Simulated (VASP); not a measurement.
These are PBE GGA, VASP's PBE PAW potentials (set 64) (plane waves; VASP 6.6.1) values and carry that method's errors.

The input files of a VASP run:

**KPOINTS**
```
K-points
0
Gamma
  11 11 10
```

### INCAR
```
EDIFF  =  1E-6   # SCF stop (eV)
LCHARG  =  .False.
LREAL  =  .False.   # projection in real space or not
ENCUT  =  400   # plane-wave cut-off (eV)
ISIF  =  2   # forces and stress, cell fixed
GGA  =  PE   # PBE
PREC  =  Accurate
ISMEAR  =  1   # Methfessel-Paxton
SYSTEM  =  As
IMIX  =  4
SIGMA  =  0.1   # width (eV)
LWAVE  =  .False.
LMAXMIX  =  4   # l cut-off of mixed one-centre charges
BMIX  =  3.0
NELM  =  100
AMIX  =  0.2
ALGO  =  Normal
LASPH  =  .True.
```

**POSCAR**
```
As
1
    3.7241950000    -1.8363760000     0.0000000000
    3.7241950000     1.8363760000     0.0000000000
    2.7524180000     0.0000000000     3.1656810000
As
2
Direct
  0.2270000000   0.2270000000   0.2270000000
  0.7764260000   0.7764260000   0.7730000000
```

POTCAR, in this order: As (PBE.64 set). Program: vasp_std.

Output of the run:

### OUTCAR
```
 ion  position               nearest neighbor table
   1  0.227  0.227  0.227-   2 2.49   2 2.49   2 2.53
   2  0.776  0.776  0.773-   1 2.49   1 2.49   1 2.53
  LATTYP: Found a base centered monoclinic cell.
 ALAT       =     6.6229560565
 B/A-ratio  =     0.5545487496
 C/A-ratio  =     0.6333906556
 COS(beta)  =    -0.5288747043
 Subroutine PRICEL returns:
 Original cell was already a primitive cell.
 Subroutine GETGRP returns: Found  4 space group operations
The static configuration has the point symmetry C_1h.
 The point group associated with its full space group is C_2h.
The dynamic configuration has the point symmetry C_1h.
 Subroutine INISYM returns: Found  4 space group operations
 Subroutine IBZKPT returns following result:
 Found    336 irreducible k-points:

 Following reciprocal coordinates:
            Coordinates               Weight
  0.000000  0.000000  0.000000      1.000000
  0.090909 -0.000000  0.000000      4.000000
  0.181818 -0.000000  0.000000      4.000000
  0.272727 -0.000000  0.000000      4.000000
  0.363636 -0.000000  0.000000      4.000000
  0.454545  0.000000 -0.000000      4.000000
  0.090909  0.090909  0.000000      2.000000
  0.181818  0.090909 -0.000000      4.000000
  0.272727  0.090909  0.000000      4.000000
  0.363636  0.090909  0.000000      4.000000
  0.454545  0.090909 -0.000000      4.000000
 -0.454545  0.090909  0.000000      4.000000
 -0.363636  0.090909 -0.000000      4.000000
 -0.272727  0.090909 -0.000000      4.000000
 -0.181818  0.090909  0.000000      4.000000
 -0.090909  0.090909  0.000000      2.000000
  0.181818  0.181818  0.000000      2.000000
  0.272727  0.181818 -0.000000      4.000000
  0.363636  0.181818  0.000000      4.000000
  0.454545  0.181818  0.000000      4.000000
...
```

### OSZICAR
```
       N       E                     dE             d eps       ncg     rms          rms(c)
DAV:   1     0.253104562118E+02    0.25310E+02   -0.37781E+03  6064   0.751E+02
DAV:   2    -0.832654991775E+01   -0.33637E+02   -0.32714E+02  9336   0.112E+02
DAV:   3    -0.932144232211E+01   -0.99489E+00   -0.99277E+00  7017   0.233E+01
DAV:   4    -0.932607866486E+01   -0.46363E-02   -0.46356E-02  7534   0.173E+00
DAV:   5    -0.932608959133E+01   -0.10926E-04   -0.10926E-04  6882   0.763E-02    0.342E+00
DAV:   6    -0.932113058098E+01    0.49590E-02   -0.83479E-04  6811   0.217E-01    0.279E+00
DAV:   7    -0.930562042406E+01    0.15510E-01   -0.21651E-02  6547   0.108E+00    0.604E-01
DAV:   8    -0.930650010558E+01   -0.87968E-03   -0.20723E-03  6172   0.408E-01    0.808E-02
DAV:   9    -0.930675279044E+01   -0.25268E-03   -0.11356E-04  7620   0.991E-02    0.558E-02
DAV:  10    -0.930701232877E+01   -0.25954E-03   -0.26050E-04  6105   0.128E-01    0.246E-02
DAV:  11    -0.930702275941E+01   -0.10431E-04   -0.12014E-05  7667   0.291E-02    0.116E-02
DAV:  12    -0.930702260369E+01    0.15573E-06   -0.12331E-05  6203   0.260E-02    0.452E-03
DAV:  13    -0.930702376369E+01   -0.11600E-05   -0.75348E-07  3735   0.743E-03    0.218E-03
DAV:  14    -0.930702427507E+01   -0.51138E-06   -0.49087E-07  3415   0.573E-03
   1 F= -.93070243E+01 E0= -.93071120E+01  d E =0.263071E-03
```

OUTCAR:
```
------------------------ aborting loop because EDIFF is reached ----------------------------------------
  FORCE on cell =-STRESS in cart. coord.  units (eV):
  Direction    XX          YY          ZZ          XY          YZ          ZX
  --------------------------------------------------------------------------------------
  Total        0.6723412      1.7154971      0.9032127      0.0000000      0.0000000      0.2194232
  in kB       24.8776363     63.4759787     33.4202297      0.0000000      0.0000000      8.1189895
  external PRESSURE =      40.5912816 kB  Pullay stress =       0.0000000 kB
  volume of cell :       43.30
      direct lattice vectors                 reciprocal lattice vectors
     3.724195000 -1.836376000  0.000000000     0.134257202 -0.272275395 -0.116730631
     3.724195000  1.836376000  0.000000000     0.134257202  0.272275395 -0.116730631
     2.752418000  0.000000000  3.165681000     0.000000000  0.000000000  0.315887798
 POSITION                                       TOTAL-FORCE (eV/Angst)
 -----------------------------------------------------------------------------------
      2.31558      0.00000      0.71861         0.373163      0.000000      0.134530
      7.91074      0.00000      2.44707        -0.373163      0.000000     -0.134530
 -----------------------------------------------------------------------------------
    total drift:                                0.000003     -0.000000     -0.000000
  FREE ENERGIE OF THE ION-ELECTRON SYSTEM (eV)
  ---------------------------------------------------
  free  energy   TOTEN  =        -9.3070242751 eV

  energy  without entropy=       -9.3072873460  energy(sigma->0) =       -9.30711197
```
(Selected blocks of OUTCAR.)

The compound is As in a distorted a7 structure: the cell is strained and an atom is displaced, which lowers the symmetry from R-3m to C2/m, so the forces and the uneven stress are not those of the ideal crystal. The cell was not relaxed at this level. The run is one of a series of settings (AMIX = 0.2, BMIX = 3.0, IMIX = 4 against the base run), some of them coarse on purpose.
